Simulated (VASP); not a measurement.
Method: modified Becke-Johnson potential (mBJ), VASP's LDA PAW potentials (set 64) (plane waves; VASP).

Input for VASP

**POSCAR**
```
InP
1
    4.2496051011     0.0000000000     0.0000000000
    0.0000000000     4.2496051011     0.0000000000
    0.0000000000     0.0000000000     5.6111657536
In P
2 2
Direct
  0.0000000000   0.0000000000   0.0000000000
  0.5000000000   0.5000000000   0.5000000000
  0.5000000000   0.0000000000   0.2500000000
  0.0000000000   0.5000000000   0.7500000000
```

**INCAR**
```
ALGO  =  Normal
EDIFF  =  1E-6
ENCUT  =  400
ISIF  =  0
ISMEAR  =  0
LASPH  =  .True.
LCHARG  =  .False.
LMAXMIX  =  4
LMIXTAU  =  .True.
LORBIT  =  11
LREAL  =  .False.
LWAVE  =  .False.
METAGGA  =  MBJ
NELM  =  200
PREC  =  Accurate
SIGMA  =  0.05
SYSTEM  =  InP
```

### KPOINTS_OPT
```
k-points along high-symmetry lines
15
Line-mode
Reciprocal
  0.000000   0.000000   0.000000 ! GAMMA
  0.500000   0.500000   0.000000 ! S

  0.000000   0.000000   0.000000 ! GAMMA
  0.000000   0.000000   0.500000 ! Z

  0.000000   0.000000   0.000000 ! GAMMA
  0.500000   0.000000   0.000000 ! X

  0.000000   0.000000   0.000000 ! GAMMA
  0.000000   0.500000   0.000000 ! Y

  0.000000   0.000000   0.000000 ! GAMMA
  0.500000   0.000000   0.500000 ! U

  0.000000   0.000000   0.000000 ! GAMMA
  0.000000   0.500000   0.500000 ! T

  0.500000   0.500000   0.000000 ! S
  0.500000   0.500000   0.500000 ! R

  0.000000   0.000000   0.500000 ! Z
  0.500000   0.500000   0.500000 ! R
```

KPOINTS:
```
Automatic mesh
0
Gamma
6 6 4
0 0 0
```

POTCAR, in this order: In_d P (LDA.64 set). Program: vasp_std. Read from the step before: WAVECAR.

The resulting files:

OUTCAR:
```
 ion  position               nearest neighbor table
   1  0.000  0.000  0.000-   3 2.55   4 2.55   4 2.55   3 2.55
   2  0.500  0.500  0.500-   3 2.55   4 2.55   3 2.55   4 2.55
   3  0.500  0.000  0.250-   1 2.55   2 2.55   2 2.55   1 2.55
   4  0.000  0.500  0.750-   1 2.55   2 2.55   1 2.55   2 2.55
  LATTYP: Found a simple tetragonal cell.
 ALAT       =     4.2496051011
 C/A-ratio  =     1.3203969828
 Subroutine PRICEL returns following result:
  LATTYP: Found a body centered tetragonal cell.
 ALAT       =     4.2496051011
 C/A-ratio  =     1.3203969828
 Subroutine GETGRP returns: Found  8 space group operations
The static configuration has the point symmetry D_2d.
The dynamic configuration has the point symmetry D_2d.
 Subroutine INISYM returns: Found  8 space group operations
 Subroutine IBZKPT returns following result:
 Found     30 irreducible k-points:

 Following reciprocal coordinates:
            Coordinates               Weight
  0.000000  0.000000  0.000000      1.000000
  0.166667  0.000000  0.000000      4.000000
  0.333333  0.000000  0.000000      4.000000
  0.500000  0.000000  0.000000      2.000000
  0.166667  0.166667  0.000000      4.000000
  0.333333  0.166667  0.000000      8.000000
  0.500000  0.166667  0.000000      4.000000
  0.333333  0.333333  0.000000      4.000000
  0.500000  0.333333  0.000000      4.000000
  0.500000  0.500000  0.000000      1.000000
  0.000000  0.000000  0.250000      2.000000
  0.166667  0.000000  0.250000      8.000000
  0.333333  0.000000  0.250000      8.000000
  0.500000  0.000000  0.250000      4.000000
  0.166667  0.166667  0.250000      8.000000
  0.333333  0.166667  0.250000     16.000000
  0.500000  0.166667  0.250000      8.000000
  0.333333  0.333333  0.250000      8.000000
  0.500000  0.333333  0.250000      8.000000
  0.500000  0.500000  0.250000      2.000000
  0.000000  0.000000  0.500000      1.000000
  0.166667  0.000000  0.500000      4.000000
  0.333333  0.000000  0.500000      4.000000
  0.500000  0.000000  0.500000      2.000000
  0.166667  0.166667  0.500000      4.000000
  0.333333  0.166667  0.500000      8.000000
  0.500000  0.166667  0.500000      4.000000
  0.333333  0.333333  0.500000      4.000000
  0.500000  0.333333  0.500000      4.000000
  0.500000  0.500000  0.500000      1.000000
   k-points           NKPTS =     30   k-points in BZ     NKDIM =     30   number of bands    NBANDS=     22
   number of dos      NEDOS =    301   number of ions     NIONS =      4
   total plane-waves  NPLWV =  31360
   dimension x,y,z NGX =    28 NGY =   28 NGZ =   40
   dimension x,y,z NGXF=    56 NGYF=   56 NGZF=   80
   ions per type =               2   2
   PREC   = accura    normal or accurate (medium, high low for compatibility)
   ISTART =      1    job   : 0-new  1-cont  2-samecut
   ICHARG =      0    charge: 1-file 2-atom 10-const
   ISPIN  =      1    spin polarized calculation?
   LNONCOLLINEAR =      F non collinear calculations
   LSORBIT =      F    spin-orbit coupling
   INIWAV =      1    electr: 0-lowe 1-rand  2-diag
   ENCUT  =  400.0 eV  29.40 Ry    5.42 a.u.   6.93  6.93  9.15*2*pi/ulx,y,z
   NELM   =    200;   NELMIN=  2; NELMDL=  0     # of ELM steps
   EDIFF  = 0.1E-05   stopping-criterion for ELM
   LREAL  =      F    real-space projection
   NLSPLINE    = F    spline interpolate recip. space projectors
   LMAXMIX     =    4 max onsite mixed and CHGCAR
   VOSKOWN=      0    Vosko Wilk Nusair interpolation
   EDIFFG = 0.1E-04   stopping-criterion for IOM
   NSW    =      0    number of steps for IOM
   NBLOCK =      1;   KBLOCK =      1    inner block; outer block
   IBRION =     -1    ionic relax: 0-MD 1-quasi-New 2-CG
...
```

OSZICAR:
```
       N       E                     dE             d eps       ncg     rms          rms(c)
DAV:   1    -0.163281640836E+03   -0.16328E+03   -0.28390E+00  1740   0.245E+01    0.222E+00
DAV:   2    -0.163687295042E+03   -0.40565E+00   -0.26592E+00  1320   0.124E+01    0.601E+00
DAV:   3    -0.163792055107E+03   -0.10476E+00   -0.12271E-01  1658   0.249E+00    0.654E+00
DAV:   4    -0.163765991373E+03    0.26064E-01   -0.55815E-03  2038   0.614E-01    0.641E+00
DAV:   5    -0.163242571762E+03    0.52342E+00   -0.79984E-02  1514   0.267E+00    0.534E+00
DAV:   6    -0.162378081458E+03    0.86449E+00   -0.10805E-01  1424   0.399E+00    0.449E+00
DAV:   7    -0.162263019530E+03    0.11506E+00   -0.25071E-02  1590   0.133E+00    0.463E+00
DAV:   8    -0.162638265562E+03   -0.37525E+00   -0.18230E-02  1362   0.111E+00    0.556E+00
DAV:   9    -0.161857481556E+03    0.78078E+00   -0.10993E-01  1418   0.184E+00    0.246E+00
DAV:  10    -0.161791385795E+03    0.66096E-01   -0.21329E-02  1634   0.136E+00    0.201E+00
DAV:  11    -0.161747286132E+03    0.44100E-01   -0.16418E-03  1430   0.256E-01    0.188E+00
DAV:  12    -0.161752581543E+03   -0.52954E-02   -0.11379E-04  1552   0.775E-02    0.187E+00
DAV:  13    -0.161717119826E+03    0.35462E-01   -0.13073E-03  1332   0.256E-01    0.133E+00
DAV:  14    -0.161722839571E+03   -0.57197E-02   -0.34261E-03  1512   0.574E-01    0.752E-01
DAV:  15    -0.161764862862E+03   -0.42023E-01   -0.33522E-04  1580   0.135E-01    0.779E-01
DAV:  16    -0.161755898573E+03    0.89643E-02   -0.98769E-04  1476   0.200E-01    0.385E-01
DAV:  17    -0.161759823395E+03   -0.39248E-02   -0.62951E-04  2026   0.143E-01    0.219E-01
DAV:  18    -0.161742431174E+03    0.17392E-01   -0.26702E-04  1374   0.858E-02    0.700E-02
DAV:  19    -0.161726040740E+03    0.16390E-01   -0.59568E-05  1598   0.611E-02    0.141E-02
DAV:  20    -0.161723956581E+03    0.20842E-02   -0.18033E-05  1414   0.404E-02    0.309E-02
DAV:  21    -0.161723828883E+03    0.12770E-03   -0.22271E-06  1110   0.108E-02    0.292E-02
DAV:  22    -0.161723924296E+03   -0.95413E-04   -0.44578E-07   768   0.594E-03    0.189E-02
DAV:  23    -0.161724811500E+03   -0.88720E-03   -0.70717E-07   858   0.100E-02    0.376E-03
DAV:  24    -0.161725175997E+03   -0.36450E-03   -0.33315E-07   696   0.521E-03    0.465E-03
DAV:  25    -0.161725541904E+03   -0.36591E-03   -0.69436E-08   696   0.220E-03    0.313E-03
DAV:  26    -0.161725790964E+03   -0.24906E-03   -0.49735E-08   696   0.350E-03    0.140E-03
DAV:  27    -0.161725828629E+03   -0.37665E-04   -0.24250E-08   696   0.127E-03    0.152E-03
DAV:  28    -0.161725818892E+03    0.97378E-05   -0.58574E-09   690   0.906E-04    0.160E-03
DAV:  29    -0.161725924643E+03   -0.10575E-03   -0.64379E-09   678   0.859E-04    0.910E-04
DAV:  30    -0.161726063633E+03   -0.13899E-03   -0.56232E-09   678   0.805E-04    0.602E-04
DAV:  31    -0.161726022321E+03    0.41312E-04   -0.25450E-09   678   0.709E-04    0.484E-04
DAV:  32    -0.161726045310E+03   -0.22989E-04   -0.13127E-09   678   0.401E-04    0.333E-04
DAV:  33    -0.161726019367E+03    0.25943E-04   -0.99409E-10   678   0.442E-04    0.188E-04
DAV:  34    -0.161726016582E+03    0.27849E-05   -0.66929E-10   678   0.239E-04    0.110E-04
DAV:  35    -0.161726010775E+03    0.58079E-05   -0.61733E-10   678   0.249E-04    0.541E-05
DAV:  36    -0.161726006674E+03    0.41005E-05   -0.37511E-10   678   0.153E-04    0.561E-05
DAV:  37    -0.161726006446E+03    0.22790E-06   -0.24404E-10   678   0.153E-04
   1 F= -.16172601E+03 E0= -.16172601E+03  d E =-.127463E-15
       N       E                     dE             ncg
       N       E                     dE             ncg
       N       E                     dE             ncg
       N       E                     dE             ncg
```

**OUTCAR**
```
------------------------ aborting loop because EDIFF is reached ----------------------------------------
  volume of cell :      101.33
      direct lattice vectors                 reciprocal lattice vectors
     4.249605101  0.000000000  0.000000000     0.235315983  0.000000000  0.000000000
     0.000000000  4.249605101  0.000000000     0.000000000  0.235315983  0.000000000
     0.000000000  0.000000000  5.611165754     0.000000000  0.000000000  0.178216086
  FREE ENERGIE OF THE ION-ELECTRON SYSTEM (eV)
  ---------------------------------------------------
  free  energy   TOTEN  =      -161.7260064462 eV

  energy  without entropy=     -161.7260064462  energy(sigma->0) =     -161.72600645

     CMBJ =    1.0000

     CMBJA=   -0.0120

     CMBJB=    1.0230

     CMBJE=    0.5000

    CMBJ =    1.2215

 total charge

# of ion       s       p       d       tot
------------------------------------------
    1        0.759   0.763   9.914  11.436
    2        0.759   0.763   9.914  11.436
    3        1.006   1.558   0.000   2.564
    4        1.006   1.558   0.000   2.564
--------------------------------------------------
tot          3.531   4.642  19.828  28.001
```
(Selected blocks of OUTCAR.)

**OUTCAR**
```
 val. band max:        5.2655892778   @ k =   0.0000   0.0000   0.0000

 cond. band min:       6.6692225661   @ k =   0.0000   0.0000   0.0000


 Fermi energy:         5.5304514648

 k-point     1 :       0.0000    0.0000    0.0000
  band No.  band energies     occupation
      1      -9.5973      2.00000
      2      -9.4476      2.00000
      3      -9.4476      2.00000
      4      -9.4187      2.00000
      5      -9.3495      2.00000
      6      -9.3495      2.00000
      7      -9.3225      2.00000
      8      -9.2727      2.00000
      9      -9.2476      2.00000
     10      -9.2084      2.00000
     11      -6.1717      2.00000
     12      -3.7925      2.00000
     13       0.0230      2.00000
     14       2.6955      2.00000
     15       2.6955      2.00000
     16       4.9681      2.00000
     17       4.9681      2.00000
     18       5.2656      2.00000
     19       6.6692      0.00000
     20       7.3545      0.00000
     21       7.6424      0.00000
     22       9.7845      0.00000

 k-point     2 :       0.1667    0.0000    0.0000
  band No.  band energies     occupation
      1      -9.5851      2.00000
      2      -9.4641      2.00000
      3      -9.4408      2.00000
      4      -9.4101      2.00000
      5      -9.3594      2.00000
      6      -9.3559      2.00000
      7      -9.3134      2.00000
      8      -9.2712      2.00000
      9      -9.2482      2.00000
     10      -9.2145      2.00000
     11      -5.9785      2.00000
     12      -3.8123      2.00000
     13       0.0357      2.00000
     14       2.2779      2.00000
     15       2.8574      2.00000
     16       3.6875      2.00000
     17       4.8051      2.00000
     18       4.8525      2.00000
     19       7.6131      0.00000
     20       7.6361      0.00000
     21       8.6559      0.00000
     22       9.8562      0.00000

 k-point     3 :       0.3333    0.0000    0.0000
  band No.  band energies     occupation
      1      -9.5597      2.00000
...
```

mBJ is a potential without an energy functional, so only the levels count. Unless said otherwise, spin-orbit coupling is left out, though it shifts the bands of the heavy elements here.

The compound is InP in the zinc blende structure. This cell is a film held at an in-plane strain of +3 % and +3 %.
